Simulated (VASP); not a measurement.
Level of theory: PBE GGA, VASP's PBE PAW potentials (set 64) (plane waves; VASP).

VASP ran on this input.

KPOINTS:
```
Automatic mesh
0
Gamma
 6 6 6
0 0 0
```

### INCAR
```
! general
SYSTEM  =  SiS2
PREC    =  Accurate
ENCUT   =  400
LREAL   =  F
LASPH   =  T

! electronic loop
EDIFF   =  1E-7
NELM    =  100
ALGO    =  Normal

! smearing
ISMEAR  =  -5

! functional
GGA     =  PE

! ions
ISIF    =  2

! output
LWAVE   =  F
LCHARG  =  T
LORBIT  =  11
NEDOS   =  601

! other
LEFG    =  T
```

**POSCAR**
```
SiS2
6.8854160
 -0.4056892801   0.4511498026   0.7949088406
  0.4056892801  -0.4511498026   0.7949088406
  0.4056892801   0.4511498026  -0.7949088406
Si S
2 4
Cart
  0.2028446400   0.4511498026   0.7949088406
 -0.2028446400   0.4511498026   0.7949088406
  0.4056892801   0.2841188068   0.6271023837
  0.4056892801   0.1670309958  -0.1678064569
 -0.0000000000   0.2841188068   0.9627152975
 -0.0000000000   0.1670309958   0.1678064569
```

POTCAR, in this order: Si S (PBE.64 set). Program: vasp_std.

What VASP printed:

**OUTCAR**
```
 ion  position               nearest neighbor table
   1  0.000  0.750  0.750-   3 2.15   4 2.15   5 2.15   6 2.15   2 2.79   2 2.79
   2  0.000  0.250  0.250-   4 2.15   5 2.15   6 2.15   3 2.15   1 2.79   1 2.79
   3  0.709  0.894  0.815-   1 2.15   2 2.15
   4  0.080  0.394  0.685-   1 2.15   2 2.15
   5  0.920  0.606  0.315-   1 2.15   2 2.15
   6  0.291  0.106  0.185-   2 2.15   1 2.15
  LATTYP: Found a body centered orthorhombic cell.
 ALAT       =     5.5866789198
 B/A-ratio  =     1.1120574903
 C/A-ratio  =     1.9594031188
 Subroutine PRICEL returns:
 Original cell was already a primitive cell.
 Subroutine GETGRP returns: Found  8 space group operations
The static configuration has the point symmetry C_2h.
 The point group associated with its full space group is D_2h.
The dynamic configuration has the point symmetry C_2h.
 Subroutine INISYM returns: Found  8 space group operations
 Subroutine IBZKPT returns following result:
 Found     46 irreducible k-points:

 Following reciprocal coordinates:
            Coordinates               Weight
  0.000000  0.000000  0.000000      1.000000
  0.166667 -0.000000  0.000000      4.000000
  0.333333 -0.000000  0.000000      4.000000
  0.500000 -0.000000  0.000000      2.000000
  0.000000  0.166667  0.000000      4.000000
  0.166667  0.166667  0.000000      8.000000
  0.333333  0.166667  0.000000      8.000000
  0.500000  0.166667  0.000000      8.000000
 -0.333333  0.166667 -0.000000      8.000000
 -0.166667  0.166667 -0.000000      4.000000
  0.000000  0.333333  0.000000      4.000000
  0.166667  0.333333  0.000000      8.000000
  0.333333  0.333333  0.000000      8.000000
  0.500000  0.333333  0.000000      8.000000
 -0.333333  0.333333 -0.000000      4.000000
 -0.166667  0.333333 -0.000000      8.000000
  0.000000  0.500000  0.000000      2.000000
  0.166667  0.500000  0.000000      8.000000
  0.333333  0.500000  0.000000      8.000000
  0.500000  0.500000  0.000000      2.000000
  0.166667  0.166667  0.166667      8.000000
  0.333333  0.166667  0.166667      4.000000
 -0.166667  0.166667  0.166667      2.000000
  0.166667  0.333333  0.166667      4.000000
  0.333333  0.333333  0.166667      4.000000
 -0.333333  0.333333  0.166667      4.000000
 -0.166667  0.333333  0.166667      4.000000
  0.500000  0.500000  0.166667      4.000000
 -0.333333  0.500000  0.166667      8.000000
 -0.166667  0.500000  0.166667      4.000000
  0.333333 -0.333333  0.166667      4.000000
  0.500000 -0.333333  0.166667      8.000000
 -0.333333 -0.333333  0.166667      8.000000
 -0.166667 -0.333333  0.166667      4.000000
  0.166667 -0.166667  0.166667      2.000000
  0.333333 -0.166667  0.166667      4.000000
  0.500000 -0.166667  0.166667      4.000000
 -0.333333 -0.166667  0.166667      4.000000
 -0.166667 -0.166667  0.166667      2.000000
 -0.333333  0.333333  0.333333      2.000000
   k-points           NKPTS =     46   k-points in BZ     NKDIM =     46   number of bands    NBANDS=     20
   number of dos      NEDOS =    601   number of ions     NIONS =      6
   total plane-waves  NPLWV = 110592
   dimension x,y,z NGX =    48 NGY =   48 NGZ =   48
   dimension x,y,z NGXF=    96 NGYF=   96 NGZF=   96
   ions per type =               2   4
   PREC   = accura    normal or accurate (medium, high low for compatibility)
   ISTART =      0    job   : 0-new  1-cont  2-samecut
   ICHARG =      2    charge: 1-file 2-atom 10-const
   ISPIN  =      1    spin polarized calculation?
   LNONCOLLINEAR =      F non collinear calculations
   LSORBIT =      F    spin-orbit coupling
...
```

OSZICAR:
```
       N       E                     dE             d eps       ncg     rms          rms(c)
DAV:   1     0.163104206913E+03    0.16310E+03   -0.10873E+04  1840   0.105E+03
DAV:   2    -0.176274256710E+02   -0.18073E+03   -0.17572E+03  2696   0.204E+02
DAV:   3    -0.320886289965E+02   -0.14461E+02   -0.14385E+02  2208   0.673E+01
DAV:   4    -0.324552686436E+02   -0.36664E+00   -0.36563E+00  2432   0.123E+01
DAV:   5    -0.324654005741E+02   -0.10132E-01   -0.10127E-01  2336   0.200E+00    0.177E+01
DAV:   6    -0.315788429363E+02    0.88656E+00   -0.15287E+00  2176   0.591E+00    0.105E+01
DAV:   7    -0.314480068195E+02    0.13084E+00   -0.12003E+00  2032   0.529E+00    0.278E+00
DAV:   8    -0.314440858482E+02    0.39210E-02   -0.12419E-01  2164   0.205E+00    0.819E-01
DAV:   9    -0.314440447876E+02    0.41061E-04   -0.46784E-03  2116   0.431E-01    0.457E-01
DAV:  10    -0.314443094566E+02   -0.26467E-03   -0.16151E-03  2380   0.235E-01    0.902E-02
DAV:  11    -0.314443347354E+02   -0.25279E-04   -0.14286E-04  2120   0.812E-02    0.937E-02
DAV:  12    -0.314443347298E+02    0.56739E-08   -0.28563E-05  2180   0.286E-02    0.343E-02
DAV:  13    -0.314443488412E+02   -0.14111E-04   -0.22573E-05  2064   0.303E-02    0.310E-02
DAV:  14    -0.314443483466E+02    0.49462E-06   -0.13772E-06  2204   0.754E-03    0.541E-03
DAV:  15    -0.314443483199E+02    0.26705E-07   -0.53449E-07  2092   0.461E-03
   1 F= -.31444348E+02 E0= -.31444348E+02  d E =0.000000E+00
```

OUTCAR:
```
------------------------ aborting loop because EDIFF is reached ----------------------------------------
  FORCE on cell =-STRESS in cart. coord.  units (eV):
  Direction    XX          YY          ZZ          XY          YZ          ZX
  --------------------------------------------------------------------------------------
  Total        0.0152247      0.0751552      0.0213229      0.0000000      0.0000000      0.0000000
  in kB        0.1284033      0.6338517      0.1798355      0.0000000      0.0000000      0.0000000
  external PRESSURE =       0.3140302 kB  Pullay stress =       0.0000000 kB
  volume of cell :      189.97
      direct lattice vectors                 reciprocal lattice vectors
    -2.793339460  3.106354069  5.473278050     0.000000000  0.160960402  0.091352932
     2.793339460 -3.106354069  5.473278050     0.178997221  0.000000000  0.091352932
     2.793339460  3.106354069 -5.473278050     0.178997221  0.160960402  0.000000000
 POSITION                                       TOTAL-FORCE (eV/Angst)
 -----------------------------------------------------------------------------------
      4.19001      0.00000      0.00000         0.000000     -0.000000      0.000000
      1.39667      0.00000      0.00000         0.000000     -0.000000      0.000000
      2.79334      1.95628      4.31786        -0.000000     -0.012038      0.001280
      2.79334      1.15008     -1.15542        -0.000000      0.012038      0.001280
      0.00000      1.95628      6.62870         0.000000     -0.012038     -0.001280
      0.00000      1.15008      1.15542         0.000000      0.012038     -0.001280
 -----------------------------------------------------------------------------------
    total drift:                                0.000000      0.000000     -0.000000
  FREE ENERGIE OF THE ION-ELECTRON SYSTEM (eV)
  ---------------------------------------------------
  free  energy   TOTEN  =       -31.4443483199 eV

  energy  without entropy=      -31.4443483199  energy(sigma->0) =      -31.44434832

 total charge

# of ion       s       p       d       tot
------------------------------------------
    1        0.702   0.856   0.000   1.558
    2        0.702   0.856   0.000   1.558
    3        1.351   2.404   0.000   3.755
    4        1.351   2.404   0.000   3.755
    5        1.351   2.404   0.000   3.755
    6        1.351   2.404   0.000   3.755
--------------------------------------------------
tot          6.808  11.329   0.000  18.137

 Electric field gradients after diagonalization (V/A^2)
 (convention: |V_zz| > |V_xx| > |V_yy|)
----------------------------------------------------------------------
 ion       V_xx      V_yy      V_zz     asymmetry (V_yy - V_xx)/ V_zz
----------------------------------------------------------------------
   1       3.263     2.538    -5.801       0.125
   2       3.263     2.538    -5.801       0.125
   3     106.073    22.464  -128.536       0.650
   4     106.072    22.465  -128.537       0.650
   5     106.072    22.465  -128.537       0.650
   6     106.073    22.464  -128.536       0.650
```
(Selected blocks of OUTCAR.)

Without a dispersion term in the relaxation, distances and binding between the weakly bound layers, chains or molecules are unreliable, and so is what depends on them.

The compound is SiS2 in the sg72 structure. It was relaxed first, which changed the volume by +27 %.
